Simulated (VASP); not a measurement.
Take ZnF₂ (rutile), against free atoms with fixed spin and no zero-point term, in VASP with PAW potentials, and its cohesive energy.

Q: One run gives 3.60 eV/atom. Which level is it?
(A) SCAN
(B) LDA
(C) PBE

A: A, SCAN.  The others give 4.25 (LDA), 3.41 (PBE).

Only levels that ran to the end are used. Left out are those held back, those with too coarse a band path, GW runs whose mesh misses a band edge, hybrids' fits of cells that aren't cubic and levels without matching references; a question may draw on a part of the rest.
